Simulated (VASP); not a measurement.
Method: LDA (Ceperley-Alder, Perdew-Zunger) + U (Dudarev), VASP's LDA PAW potentials (set 64) (plane waves; VASP).

Input for VASP

File KPOINTS:
```
kpoints
0
G
6 6 3
```

### POSCAR
```
VI2
7.0437760
  0.5782035090   0.0000000000   0.0000000000
 -0.2891017545   0.5007389502   0.0000000000
  0.0000000000   0.0000000000   1.0000000000
V I
1 2
Cartesian
  0.0000000000   0.0000000000   0.0000000000
  0.2891020436   0.1669128165   0.7768400000
 -0.0000002891   0.3338261337   0.2231600000
```

**INCAR**
```
ALGO = Normal
EDIFF = 1E-6
ENCUT = 300
ISIF = 2
ISMEAR = -1
ISPIN = 2
LASPH = .True.
LCHARG = .False.
LDAU = .True.
LDAUJ = 0 0
LDAUL = 2 -1
LDAUTYPE = 2
LDAUU = 5.0 0
LMAXMIX = 4
LORBIT = 11
LREAL = .False.
LWAVE = .False.
NELM = 100
PREC = Accurate
SIGMA = 0.02
SYSTEM = VI2
```

POTCAR, in this order: V_sv I (LDA.64 set). Program: vasp_std. The INCAR's line for the spin-polarised start is left out here.

Output of the run:

File OSZICAR:
```
       N       E                     dE             d eps       ncg     rms          rms(c)
DAV:   1     0.132329731384E+03    0.13233E+03   -0.95943E+03  1504   0.878E+02
DAV:   2    -0.338866608351E+01   -0.13572E+03   -0.13306E+03  1526   0.259E+02
DAV:   3    -0.103504302190E+02   -0.69618E+01   -0.68777E+01  1384   0.534E+01
DAV:   4    -0.105484601831E+02   -0.19803E+00   -0.19735E+00  1986   0.875E+00
DAV:   5    -0.105498306386E+02   -0.13705E-02   -0.13695E-02  1492   0.594E-01    0.105E+01
DAV:   6    -0.124943335279E+02   -0.19445E+01   -0.19881E+01  1462   0.272E+01    0.875E+00
DAV:   7    -0.123594762268E+02    0.13486E+00   -0.21217E+00  1462   0.145E+01    0.361E+00
DAV:   8    -0.125321762416E+02   -0.17270E+00   -0.44484E-01  1606   0.542E+00    0.196E+00
DAV:   9    -0.125910634578E+02   -0.58887E-01   -0.36043E-02  1428   0.152E+00    0.973E-01
DAV:  10    -0.125980003941E+02   -0.69369E-02   -0.19341E-02  1542   0.114E+00    0.339E-01
DAV:  11    -0.126001546042E+02   -0.21542E-02   -0.51645E-03  1532   0.542E-01    0.130E-01
DAV:  12    -0.126004923068E+02   -0.33770E-03   -0.43776E-04  1524   0.147E-01    0.684E-02
DAV:  13    -0.126005508559E+02   -0.58549E-04   -0.87661E-05  1476   0.568E-02    0.426E-02
DAV:  14    -0.126005957806E+02   -0.44925E-04   -0.11545E-04  1490   0.623E-02    0.187E-02
DAV:  15    -0.126006116128E+02   -0.15832E-04   -0.43276E-05  1476   0.412E-02    0.112E-02
DAV:  16    -0.126006174879E+02   -0.58751E-05   -0.16833E-05  1496   0.264E-02    0.638E-03
DAV:  17    -0.126006193298E+02   -0.18419E-05   -0.72602E-06  1332   0.162E-02    0.347E-03
DAV:  18    -0.126006197039E+02   -0.37405E-06   -0.29812E-06   886   0.110E-02
   1 F= -.12600620E+02 E0= -.12600620E+02  d E =-.137368E-14  mag=     3.0000
```

File OUTCAR:
```
------------------------ aborting loop because EDIFF is reached ----------------------------------------
  FORCE on cell =-STRESS in cart. coord.  units (eV):
  Direction    XX          YY          ZZ          XY          YZ          ZX
  --------------------------------------------------------------------------------------
  Total        0.1363701      0.1363701      0.2861319     -0.0000000     -0.0000000      0.0000000
  in kB        2.1593395      2.1593397      4.5307291     -0.0000000     -0.0000000      0.0000000
  external PRESSURE =       2.9498027 kB  Pullay stress =       0.0000000 kB
  volume of cell :      101.18
      direct lattice vectors                 reciprocal lattice vectors
     4.072736000  0.000000000  0.000000000     0.245535188  0.141759800  0.000000000
    -2.036368000  3.527093000  0.000000000     0.000000000  0.283519601  0.000000000
     0.000000000  0.000000000  7.043776000     0.000000000  0.000000000  0.141969307
 POSITION                                       TOTAL-FORCE (eV/Angst)
 -----------------------------------------------------------------------------------
      0.00000      0.00000      0.00000        -0.000000      0.000000      0.000000
      2.03637      1.17570      5.47189         0.000000      0.000000     -0.275020
     -0.00000      2.35140      1.57189         0.000000      0.000000      0.275020
 -----------------------------------------------------------------------------------
    total drift:                               -0.000000      0.000000      0.000000
  FREE ENERGIE OF THE ION-ELECTRON SYSTEM (eV)
  ---------------------------------------------------
  free  energy   TOTEN  =       -12.6006197039 eV

  energy  without entropy=      -12.6006197039  energy(sigma->0) =      -12.60061970

 total charge

# of ion       s       p       d       tot
------------------------------------------
    1        2.176   6.106   3.054  11.335
    2        1.507   2.830   0.021   4.357
    3        1.507   2.830   0.021   4.357
--------------------------------------------------
tot          5.189  11.766   3.095  20.050

 magnetization (x)

# of ion       s       p       d       tot
------------------------------------------
    1        0.026   0.018   2.685   2.729
    2       -0.002  -0.035   0.007  -0.031
    3       -0.002  -0.035   0.007  -0.031
--------------------------------------------------
tot          0.022  -0.053   2.698   2.668
```
(Selected blocks of OUTCAR.)

At this cut-off the stress carries a Pulay error, which pulls relaxed volumes low. The run has a spin-polarised start. With one V atom in the cell, only ferromagnetic order is possible here, whereas VI2 orders antiferromagnetically at low temperature.

The structure comes from a computed database's VI2 entry (P-3m1); how it stands against other phases isn't given here. The cell was not relaxed at this level. The run is one of a series of settings (LDAU = .TRUE., LDAUJ = 0 0, LDAUL = 2 -1, LDAUTYPE = 2, LDAUU = 5.0 0 against the base run), some of them coarse on purpose.
